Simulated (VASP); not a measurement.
Method: PBE GGA, VASP's PBE PAW potentials (set 64) (plane waves; VASP).

The input files of a VASP run:

### POSCAR
```
ZnCu2SnSe4
1
   -2.8648580000     2.8648580000     5.6985030000
    2.8648580000    -2.8648580000     5.6985030000
    2.8648580000     2.8648580000    -5.6985030000
Zn Cu Sn Se
1 2 1 4
Direct
  0.7500000000   0.2500000000   0.5000000000
  0.2500000000   0.7500000000   0.5000000000
  0.0000000000   0.0000000000   0.0000000000
  0.5000000000   0.5000000000   0.0000000000
  0.6297500000   0.6365300000   0.5262400000
  0.3634700000   0.8897100000   0.9932200000
  0.1102900000   0.1035100000   0.4737600000
  0.8964900000   0.3702500000   0.0067800000
```

KPOINTS:
```
Automatic mesh
0
Gamma
4 4 4
0 0 0
```

### INCAR
```
# general
SYSTEM   =  ZnCu2SnSe4
PREC     =  Accurate
ENCUT    =  300
LREAL    =  .FALSE.
LASPH    =  .TRUE.

# electronic loop
EDIFF    =  1E-6
NELM     =  100
ALGO     =  Normal
LMAXMIX  =  4

# smearing
ISMEAR   =  1
SIGMA    =  0.05

# functional
GGA      =  PE

# ions
ISIF     =  2

# output
LWAVE    =  .FALSE.
LCHARG   =  .FALSE.
```

POTCAR, in this order: Zn Cu Sn_d Se (PBE.64 set). Program: vasp_std.

What VASP printed:

OSZICAR:
```
       N       E                     dE             d eps       ncg     rms          rms(c)
DAV:   1     0.566314786494E+03    0.56631E+03   -0.23348E+04  1220   0.137E+03
DAV:   2     0.527556827378E+02   -0.51356E+03   -0.50075E+03  1220   0.386E+02
DAV:   3    -0.265456465183E+02   -0.79301E+02   -0.77472E+02  1553   0.163E+02
DAV:   4    -0.311680311879E+02   -0.46224E+01   -0.45670E+01  1464   0.401E+01
DAV:   5    -0.313656125969E+02   -0.19758E+00   -0.19718E+00  1720   0.889E+00    0.124E+01
DAV:   6    -0.314230717631E+02   -0.57459E-01   -0.33536E+01  1813   0.876E+01    0.956E+00
DAV:   7    -0.294602322027E+02    0.19628E+01   -0.82322E+00  1581   0.660E+01    0.481E+00
DAV:   8    -0.296686069205E+02   -0.20837E+00   -0.39596E+00  1880   0.228E+01    0.331E+00
DAV:   9    -0.295574885149E+02    0.11112E+00   -0.12274E+00  1682   0.184E+01    0.709E-01
DAV:  10    -0.295537875542E+02    0.37010E-02   -0.92883E-02  1733   0.573E+00    0.212E-01
DAV:  11    -0.295546591934E+02   -0.87164E-03   -0.11070E-02  1861   0.202E+00    0.177E-01
DAV:  12    -0.295549889543E+02   -0.32976E-03   -0.24129E-03  1837   0.994E-01    0.621E-02
DAV:  13    -0.295550311702E+02   -0.42216E-04   -0.66029E-04  1845   0.391E-01    0.162E-02
DAV:  14    -0.295550416672E+02   -0.10497E-04   -0.71947E-05  1640   0.971E-02    0.121E-02
DAV:  15    -0.295550461082E+02   -0.44410E-05   -0.16737E-05  1716   0.498E-02    0.379E-03
DAV:  16    -0.295550470463E+02   -0.93810E-06   -0.22159E-06  1016   0.803E-03
   1 F= -.29555047E+02 E0= -.29554958E+02  d E =-.268608E-03
```

OUTCAR:
```
------------------------ aborting loop because EDIFF is reached ----------------------------------------
  FORCE on cell =-STRESS in cart. coord.  units (eV):
  Direction    XX          YY          ZZ          XY          YZ          ZX
  --------------------------------------------------------------------------------------
  Total        1.3839466      1.3839466      1.4709258     -0.0000000      0.0000000      0.0000000
  in kB       11.8523080     11.8523080     12.5972102     -0.0000003      0.0000000      0.0000000
  external PRESSURE =      12.1006088 kB  Pullay stress =       0.0000000 kB
  volume of cell :      187.08
      direct lattice vectors                 reciprocal lattice vectors
    -2.864858000  2.864858000  5.698503000     0.000000000  0.174528720  0.087742342
     2.864858000 -2.864858000  5.698503000     0.174528720  0.000000000  0.087742342
     2.864858000  2.864858000 -5.698503000     0.174528720  0.174528720  0.000000000
 POSITION                                       TOTAL-FORCE (eV/Angst)
 -----------------------------------------------------------------------------------
      0.00000      2.86486      2.84925        -0.000000      0.000000      0.000000
      2.86486      0.00000      2.84925        -0.000000      0.000000      0.000000
      0.00000      0.00000      0.00000        -0.000000      0.000000     -0.000000
      0.00000      0.00000      5.69850        -0.000000      0.000000      0.000000
      1.52703      1.48818      4.21712         0.116835      0.010753     -0.043254
      4.35304      1.33783      1.48138         0.010753     -0.116835      0.043254
      1.33783      1.37668     -1.48138        -0.116835     -0.010753     -0.043254
     -1.48818      1.52703      7.17989        -0.010753      0.116835      0.043254
 -----------------------------------------------------------------------------------
    total drift:                                0.000111      0.000111      0.000086
  FREE ENERGIE OF THE ION-ELECTRON SYSTEM (eV)
  ---------------------------------------------------
  free  energy   TOTEN  =       -29.5550470463 eV

  energy  without entropy=      -29.5547784381  energy(sigma->0) =      -29.55495751
```
(Selected blocks of OUTCAR.)

At this cut-off the stress carries a Pulay error, which pulls relaxed volumes low.

The structure comes from a computed database's ZnCu2SnSe4 entry. The cell was not relaxed at this level.
